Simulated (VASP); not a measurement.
All values below come from r2SCAN meta-GGA, VASP's PBE PAW potentials (set 64) (plane waves; VASP).

A VASP calculation is set up with these files.

**INCAR**
```
SYSTEM=Ru
PREC=Accurate; ENCUT=400; LREAL=.FALSE.
LASPH=.TRUE.
EDIFF=1E-6; NELM=100; ALGO=Normal
LMAXMIX=4; LMIXTAU=.TRUE.
ISMEAR=1; SIGMA=0.1
METAGGA=R2SCAN
IBRION=2; NSW=60; ISIF=3
EDIFFG=-0.01
LWAVE=.FALSE.; LCHARG=.FALSE.
```

File KPOINTS:
```
Automatic mesh
0
Gamma
15 15 15
0 0 0
```

**POSCAR**
```
Ru
1
   -1.5000150000     1.5000150000     1.5000150000
    1.5000150000    -1.5000150000     1.5000150000
    1.5000150000     1.5000150000    -1.5000150000
Ru
1
Direct
  0.0000000000   0.0000000000   0.0000000000
```

POTCAR, in this order: Ru_pv (PBE.64 set). Program: vasp_std.

The run wrote:

File OSZICAR:
```
       N       E                     dE             d eps       ncg     rms          rms(c)
DAV:   1     0.683163990326E+02    0.68316E+02   -0.77964E+03  2656   0.114E+03
DAV:   2    -0.288417209138E+02   -0.97158E+02   -0.93753E+02  2714   0.327E+02
DAV:   3    -0.299474568269E+02   -0.11057E+01   -0.10942E+01  3123   0.387E+01
DAV:   4    -0.299514902159E+02   -0.40334E-02   -0.40334E-02  2951   0.249E+00
DAV:   5    -0.299515109962E+02   -0.20780E-04   -0.20781E-04  3049   0.176E-01    0.169E+01
DAV:   6    -0.242192344061E+02    0.57323E+01   -0.67318E+00  2889   0.337E+01    0.175E+00
DAV:   7    -0.247415552247E+02   -0.52232E+00   -0.58720E-01  2679   0.857E+00    0.289E+00
DAV:   8    -0.247505557080E+02   -0.90005E-02   -0.93394E-02  2817   0.393E+00    0.534E-01
DAV:   9    -0.247598183676E+02   -0.92627E-02   -0.24815E-02  2808   0.186E+00    0.391E-01
DAV:  10    -0.247600240914E+02   -0.20572E-03   -0.27329E-03  2820   0.627E-01    0.277E-01
DAV:  11    -0.247601794560E+02   -0.15536E-03   -0.23517E-03  2856   0.590E-01    0.691E-02
DAV:  12    -0.247601682721E+02    0.11184E-04   -0.11587E-04  2850   0.156E-01    0.393E-02
DAV:  13    -0.247602326407E+02   -0.64369E-04   -0.45381E-05  2904   0.811E-02    0.857E-03
DAV:  14    -0.247602462792E+02   -0.13638E-04   -0.39977E-06  2853   0.199E-02    0.160E-03
DAV:  15    -0.247602459731E+02    0.30612E-06   -0.14486E-07  1470   0.495E-03
   1 F= -.24760246E+02 E0= -.24760011E+02  d E =-.247602E+02
       N       E                     dE             d eps       ncg     rms          rms(c)
DAV:   1    -0.289349997621E+02   -0.41748E+01   -0.84553E+01  2661   0.139E+02    0.150E+01
DAV:   2    -0.244706387230E+02    0.44644E+01   -0.11733E+01  2664   0.426E+01    0.599E+00
DAV:   3    -0.245549506859E+02   -0.84312E-01   -0.23813E-01  2778   0.643E+00    0.357E+00
DAV:   4    -0.245540130695E+02    0.93762E-03   -0.14590E-01  2751   0.394E+00    0.846E-01
DAV:   5    -0.245960155638E+02   -0.42002E-01   -0.29899E-03  2799   0.669E-01    0.737E-01
DAV:   6    -0.246185662189E+02   -0.22551E-01   -0.21861E-02  2796   0.183E+00    0.200E-01
DAV:   7    -0.246467045322E+02   -0.28138E-01   -0.21101E-02  2706   0.185E+00    0.947E-02
DAV:   8    -0.246504538928E+02   -0.37494E-02   -0.23253E-03  2715   0.540E-01    0.297E-02
DAV:   9    -0.246518232753E+02   -0.13694E-02   -0.29819E-04  2781   0.190E-01    0.772E-03
DAV:  10    -0.246518272070E+02   -0.39317E-05   -0.25392E-05  2802   0.517E-02    0.748E-03
DAV:  11    -0.246518434053E+02   -0.16198E-04   -0.11573E-05  2751   0.358E-02    0.251E-03
DAV:  12    -0.246518415999E+02    0.18053E-05   -0.13281E-06  1908   0.148E-02    0.628E-04
DAV:  13    -0.246518419869E+02   -0.38697E-06   -0.24808E-08  1371   0.218E-03
   2 F= -.24651842E+02 E0= -.24651629E+02  d E =0.108404E+00
       N       E                     dE             d eps       ncg     rms          rms(c)
DAV:   1    -0.269498400115E+02   -0.22980E+01   -0.42250E+01  2670   0.942E+01    0.143E+01
DAV:   2    -0.247010683831E+02    0.22488E+01   -0.52842E+00  2676   0.302E+01    0.249E+00
DAV:   3    -0.247353278379E+02   -0.34259E-01   -0.24956E-01  2802   0.649E+00    0.149E+00
DAV:   4    -0.247260225986E+02    0.93052E-02   -0.97375E-02  2790   0.332E+00    0.115E+00
DAV:   5    -0.247714870690E+02   -0.45464E-01   -0.18952E-02  2715   0.161E+00    0.462E-01
DAV:   6    -0.247731919827E+02   -0.17049E-02   -0.92429E-04  2880   0.279E-01    0.169E-01
DAV:   7    -0.247740987242E+02   -0.90674E-03   -0.19916E-03  2763   0.585E-01    0.222E-02
DAV:   8    -0.247749412818E+02   -0.84256E-03   -0.41341E-04  2733   0.249E-01    0.435E-03
DAV:   9    -0.247749456904E+02   -0.44086E-05   -0.27373E-06  2765   0.200E-02    0.235E-03
DAV:  10    -0.247749491753E+02   -0.34849E-05   -0.15937E-06  1884   0.179E-02    0.331E-03
DAV:  11    -0.247749476085E+02    0.15667E-05   -0.98911E-07  1401   0.138E-02    0.248E-04
DAV:  12    -0.247749478528E+02   -0.24430E-06   -0.16743E-08  1362   0.152E-03
   3 F= -.24774948E+02 E0= -.24774709E+02  d E =-.147019E-01
       N       E                     dE             d eps       ncg     rms          rms(c)
DAV:   1    -0.247753483900E+02   -0.40078E-03   -0.74698E-03  2691   0.129E+00    0.155E-01
DAV:   2    -0.247749553294E+02    0.39306E-03   -0.97692E-04  2700   0.400E-01    0.254E-02
DAV:   3    -0.247749642692E+02   -0.89398E-05   -0.35825E-05  2853   0.796E-02    0.118E-02
DAV:   4    -0.247749617547E+02    0.25145E-05   -0.20242E-05  2757   0.478E-02    0.128E-02
DAV:   5    -0.247749739012E+02   -0.12147E-04   -0.44666E-06  2700   0.258E-02    0.289E-03
DAV:   6    -0.247749732390E+02    0.66218E-06   -0.36194E-07  1353   0.652E-03
   4 F= -.24774973E+02 E0= -.24774734E+02  d E =-.147273E-01
```

File OUTCAR:
```
------------------------ aborting loop because EDIFF is reached ----------------------------------------
  FORCE on cell =-STRESS in cart. coord.  units (eV):
  Direction    XX          YY          ZZ          XY          YZ          ZX
  --------------------------------------------------------------------------------------
  Total        0.0005173      0.0005173      0.0005173     -0.0000000     -0.0000000      0.0000000
  in kB        0.0594333      0.0594333      0.0594333     -0.0000000     -0.0000000      0.0000000
  external PRESSURE =       0.0594333 kB  Pullay stress =       0.0000000 kB
  volume of cell :       13.94
      direct lattice vectors                 reciprocal lattice vectors
    -1.516294584  1.516294584  1.516294584     0.000000000  0.329751227  0.329751227
     1.516294584 -1.516294584  1.516294584     0.329751227  0.000000000  0.329751227
     1.516294584  1.516294584 -1.516294584     0.329751227  0.329751227  0.000000000
 POSITION                                       TOTAL-FORCE (eV/Angst)
 -----------------------------------------------------------------------------------
      0.00000      0.00000     -0.00000         0.000000     -0.000000     -0.000000
 -----------------------------------------------------------------------------------
    total drift:                                0.000000      0.000000      0.000000
  FREE ENERGIE OF THE ION-ELECTRON SYSTEM (eV)
  ---------------------------------------------------
  free  energy   TOTEN  =       -24.7749732390 eV

  energy  without entropy=      -24.7742561405  energy(sigma->0) =      -24.77473421

 reached required accuracy - stopping structural energy minimisation
```
(Selected blocks of OUTCAR.)

### CONTCAR
```
Ru
   1.00000000000000
    -1.5162945838219077    1.5162945838219077    1.5162945838219077
     1.5162945838219077   -1.5162945838219077    1.5162945838219077
     1.5162945838219077    1.5162945838219077   -1.5162945838219077
  Ru
     1
Direct
     0.0000000000000000    0.0000000000000000    0.0000000000000000
```

**OUTCAR**
```
 val. band max:       12.4108107972   @ k =   0.3333   0.1333   0.0667

 cond. band min:      12.4296084645   @ k =   0.2000   0.0000   0.0000


 Fermi energy:        12.4253891004

 k-point     1 :       0.0000    0.0000    0.0000
  band No.  band energies     occupation
      1     -31.5199      2.00000
      2     -31.5199      2.00000
      3     -31.5199      2.00000
      4       4.0526      2.00000
      5       9.4473      2.00000
      6       9.4473      2.00000
      7       9.4473      2.00000
      8      12.3482      1.96513
      9      12.3482      1.96513
     10      20.8613      0.00000
     11      30.3798      0.00000

 k-point     2 :       0.0667    0.0000    0.0000
  band No.  band energies     occupation
      1     -31.5690      2.00000
      2     -31.5358      2.00000
      3     -31.5206      2.00000
      4       4.2578      2.00000
      5       9.3531      2.00000
      6       9.4408      2.00000
      7       9.6222      2.00000
      8      12.2247      2.01562
      9      12.3539      1.92975
     10      20.8608      0.00000
     11      30.4867      0.00000

 k-point     3 :       0.1333    0.0000    0.0000
  band No.  band energies     occupation
      1     -31.7049      2.00000
      2     -31.5792      2.00000
      3     -31.5211      2.00000
      4       4.8309      2.00000
      5       9.0961      2.00000
      6       9.4066      2.00000
      7      10.1353      2.00000
      8      11.9714      2.00000
      9      12.3771      1.72146
     10      20.8606      0.00000
     11      30.6377      0.00000

 k-point     4 :       0.2000    0.0000    0.0000
  band No.  band energies     occupation
      1     -31.9019      2.00000
      2     -31.6425      2.00000
      3     -31.5219      2.00000
      4       5.6049      2.00000
      5       8.7394      2.00000
      6       9.3912      2.00000
      7      10.9473      2.00000
      8      11.8225      2.00000
      9      12.4296      0.92865
...
```

Energy and stress use the plane-wave basis of the starting cell.

The structure was generated: Ru was put into the bcc type (Im-3m), which need not be its known phase. This run relaxes it without spin polarisation, so a magnetic state, which may lie lower, wasn't tried. Symmetry was kept, so distortions that lower it aren't found.
